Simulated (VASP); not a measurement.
These are PBE GGA, VASP's PBE PAW potentials (set 64) (plane waves; VASP) values and carry that method's errors.

Input for VASP

**POSCAR**
```
Bi2Te3 monolayer
1
    4.4348554986     0.0000000000     0.0000000000
   -2.2174277493     3.8406974271    -0.0000000000
    0.0000000000     0.0000000000    24.6478185968
Bi Te
2 3
Direct
  0.3333330000   0.6666670000   0.4168644776
  0.0000000000   0.0000000000   0.5831355224
  0.0000000000   0.0000000000   0.3473657073
  0.6666670000   0.3333330000   0.5000000000
  0.3333330000   0.6666670000   0.6526342927
```

**KPOINTS**
```
Automatic
0
gamma
  12 12 1
0 0 0
```

**INCAR**
```
! general
SYSTEM   =  Bi2Te3 monolayer
PREC     =  Normal
ENCUT    =  400
LREAL    =  .FALSE.
LASPH    =  .TRUE.

! electronic loop
EDIFF    =  1E-6
NELM     =  100
NELMIN   =  4
ALGO     =  Normal
LMAXMIX  =  4

! smearing
ISMEAR   =  0
SIGMA    =  0.05

! functional
GGA      =  PE

! output
LWAVE    =  .TRUE.
LCHARG   =  .FALSE.
LORBIT   =  11
LVHAR    =  .TRUE.
```

POTCAR, in this order: Bi_d Te (PBE.64 set). Program: vasp_std. Read from the step before: WAVECAR.

Output

OSZICAR:
```
       N       E                     dE             d eps       ncg     rms          rms(c)
DAV:   1    -0.183614599594E+02   -0.18361E+02   -0.23484E-03  1064   0.647E-01    0.169E-03
DAV:   2    -0.183614596649E+02    0.29452E-06   -0.37736E-07   680   0.720E-03    0.807E-04
DAV:   3    -0.183614599052E+02   -0.24031E-06   -0.10899E-07   552   0.368E-03    0.240E-04
DAV:   4    -0.183614599433E+02   -0.38095E-07   -0.32574E-08   556   0.211E-03
   1 F= -.18361460E+02 E0= -.18361460E+02  d E =-.250793E-16
```

File OUTCAR:
```
------------------------ aborting loop because EDIFF is reached ----------------------------------------
  FORCE on cell =-STRESS in cart. coord.  units (eV):
  Direction    XX          YY          ZZ          XY          YZ          ZX
  --------------------------------------------------------------------------------------
  Total        0.0330834      0.0330834      0.2304391     -0.0000000      0.0000000      0.0000000
  in kB        0.1262563      0.1262563      0.8794248     -0.0000000      0.0000000      0.0000000
  external PRESSURE =       0.3773125 kB  Pullay stress =       0.0000000 kB
  volume of cell :      419.82
      direct lattice vectors                 reciprocal lattice vectors
     4.434855499  0.000000000  0.000000000     0.225486490  0.130184689  0.000000000
    -2.217427749  3.840697427  0.000000000     0.000000000  0.260369378  0.000000000
     0.000000000  0.000000000 24.647818597     0.000000000  0.000000000  0.040571542
 POSITION                                       TOTAL-FORCE (eV/Angst)
 -----------------------------------------------------------------------------------
     -0.00000      2.56047     10.27480        -0.000000      0.000000     -0.026909
      0.00000      0.00000     14.37302         0.000000     -0.000000      0.026909
      0.00000      0.00000      8.56181        -0.000000      0.000000     -0.026149
      2.21743      1.28023     12.32391        -0.000000      0.000000      0.000000
     -0.00000      2.56047     16.08601         0.000000     -0.000000      0.026149
 -----------------------------------------------------------------------------------
    total drift:                                0.002370     -0.001368      0.000717
  FREE ENERGIE OF THE ION-ELECTRON SYSTEM (eV)
  ---------------------------------------------------
  free  energy   TOTEN  =       -18.3614599433 eV

  energy  without entropy=      -18.3614599433  energy(sigma->0) =      -18.36145994

 total charge

# of ion       s       p       d       tot
------------------------------------------
    1        1.605   1.102   9.944  12.651
    2        1.605   1.102   9.944  12.651
    3        1.394   1.933   0.017   3.344
    4        1.381   1.978   0.019   3.378
    5        1.394   1.933   0.017   3.344
--------------------------------------------------
tot          7.378   8.047  19.942  35.367
```
(Selected blocks of OUTCAR.)

File OUTCAR:
```
 val. band max:       -1.0386758099   @ k =   0.1667   0.0833   0.0000

 cond. band min:      -0.1113538828   @ k =   0.0000   0.0000   0.0000


 Fermi energy:        -0.7550631444

 k-point     1 :       0.0000    0.0000    0.0000
  band No.  band energies     occupation
      1     -23.6451      2.00000
      2     -23.6451      2.00000
      3     -23.6440      2.00000
      4     -23.6440      2.00000
      5     -23.6383      2.00000
      6     -23.6372      2.00000
      7     -23.6347      2.00000
      8     -23.6347      2.00000
      9     -23.6335      2.00000
     10     -23.6335      2.00000
     11     -13.4879      2.00000
     12     -13.0109      2.00000
     13     -11.3417      2.00000
     14      -9.5835      2.00000
     15      -8.5241      2.00000
     16      -2.5814      2.00000
     17      -2.1323      2.00000
     18      -2.1323      2.00000
     19      -1.8925      2.00000
     20      -1.8925      2.00000
     21      -1.7505      2.00000
     22      -1.5159      2.00000
     23      -1.3325      2.00000
     24      -1.3325      2.00000
     25      -0.1114      0.00000
     26       0.5465      0.00000
     27       0.5465      0.00000
     28       1.2789      0.00000

 k-point     2 :       0.0833    0.0000    0.0000
  band No.  band energies     occupation
      1     -23.6455      2.00000
      2     -23.6444      2.00000
      3     -23.6443      2.00000
      4     -23.6433      2.00000
      5     -23.6379      2.00000
      6     -23.6368      2.00000
      7     -23.6351      2.00000
      8     -23.6348      2.00000
      9     -23.6338      2.00000
     10     -23.6334      2.00000
     11     -13.4304      2.00000
     12     -12.9575      2.00000
     13     -11.3092      2.00000
     14      -9.6064      2.00000
     15      -8.6158      2.00000
     16      -2.8770      2.00000
     17      -2.5015      2.00000
     18      -2.3237      2.00000
     19      -2.2319      2.00000
     20      -1.9754      2.00000
...
```

Unless said otherwise, spin-orbit coupling is left out, though it shifts the bands of the heavy elements here.

The cell is a sheet with vacuum, built from Bi2Te3 (tetradymite).
